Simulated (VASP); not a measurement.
**LuSb in VASP 6.6.1, single-point calculation**

INCAR

```
PREC = Accurate
ISIF = 2
TIME = 4
LREAL = .FALSE.
ENCUT = 520
ISMEAR = -1
GGA = PE
SIGMA = 0.02
NBANDS = 14
IBRION = -1
LCHARG = .FALSE.
ALGO = Damped
NSW = 0
LASPH = .TRUE.
LWAVE = .FALSE.
NELM = 97
EDIFF = 1E-7
```

KPOINTS

```
KPOINTS created by Atomic Simulation Environment
0
Gamma
6 6 6
0 0 0
```

POSCAR

```
Lu Sb
 1.0000000000000000
     0.1376237189000000    3.4457663532999998    3.4457663532999998
     3.4457663532999998    0.1376237189000000    3.4457663532999998
     3.4457663532999998    3.4457663532999998    0.1376237189000000
 Lu  Sb
   1   1
Cartesian
  0.0290143163296372  0.0290143163296372  0.0290143163296372
  1.7282747900453628  1.7282747900453628  1.7282747900453623
```

The recommended PBE PAW datasets give the neutral cell 14 valence electrons.

Command

```
mpirun -np 1 vasp_std
```

OSZICAR

```
N       E                     dE             d eps       ncg     rms           ort
DAV:   1     0.839419954738E+02    0.83942E+02   -0.47952E+03   448   0.103E+03
DAV:   2     0.143236233831E+02   -0.69618E+02   -0.65232E+02   448   0.382E+02
DAV:   3    -0.155325400942E+00   -0.14479E+02   -0.13490E+02   448   0.113E+02
DAV:   4    -0.559092474412E+01   -0.54356E+01   -0.49102E+01   448   0.541E+01
DAV:   5    -0.795975368177E+01   -0.23688E+01   -0.22481E+01   448   0.322E+01
SDA:   6    -0.781767053400E+01    0.14208E+00   -0.14274E+02   448   0.357E+01   0.000E+00
DMP:   7     0.540239766782E+02    0.61842E+02   -0.36563E+04   448   0.910E+03  -0.252E+02
DMP:   8     0.327540987806E+03    0.27352E+03   -0.66500E+04   448   0.165E+04  -0.476E+02
DMP:   9     0.641385246011E+03    0.31384E+03   -0.87210E+04   448   0.217E+04  -0.876E+02
DMP:  10     0.465764625876E+03   -0.17562E+03   -0.59443E+04   448   0.148E+04  -0.586E+02
...
DMP:  89     0.299642909943E+03   -0.35683E+02    0.33636E+06   448  -0.730E+05   0.646E+05
DMP:  90     0.325758538168E+03    0.26116E+02   -0.32170E+07   448   0.698E+06  -0.617E+06
DMP:  91     0.303221285016E+03   -0.22537E+02   -0.63220E+07   448   0.137E+07  -0.121E+07
DMP:  92     0.314151675650E+03    0.10930E+02   -0.93868E+07   448   0.204E+07  -0.180E+07
DMP:  93     0.317166493406E+03    0.30148E+01    0.12334E+08   448  -0.268E+07   0.237E+07
DMP:  94     0.303686772258E+03   -0.13480E+02   -0.49452E+08   448   0.107E+08  -0.949E+07
DMP:  95     0.329055725279E+03    0.25369E+02   -0.81632E+08   448   0.177E+08  -0.157E+08
DMP:  96     0.294306245469E+03   -0.34749E+02   -0.11889E+09   448   0.258E+08  -0.228E+08
DMP:  97     0.342388560043E+03    0.48082E+02   -0.17739E+08   448   0.385E+07  -0.340E+07
   1 F= 0.34238856E+03 E0= 0.34238918E+03  d E =-.123557E-02
```

Standard output (part)

```
POSCAR found type information on POSCAR LuSb
 POSCAR found :  2 types and       2 ions
 LDA part: xc-table for (Slater+PW92), standard interpolation
 POSCAR, INCAR and KPOINTS ok, starting setup
 WAVECAR not read
 entering main loop
 final diagonalization occupied
|     The electronic self-consistency was not achieved in the given           |
|     number of steps (NELM). The forces and other quantities evaluated       |
|     might not be reliable so examine the results carefully. If you find     |
|     spurious results, we suggest increasing NELM, if you were close to      |
|     convergence or switching to a different ALGO or adjusting the           |
|     density mixing parameters otherwise.                                    |
```

It didn't converge.

**Question.** Why shouldn't this run be trusted?

**Answer.** Damping step far too long. It didn't converge.

The VASP run behind this (2 atoms in its input) lasted 2.6 min of wall time on one MPI rank of Intel Xeon Platinum 8488C. The host was shared, so the time is rough.
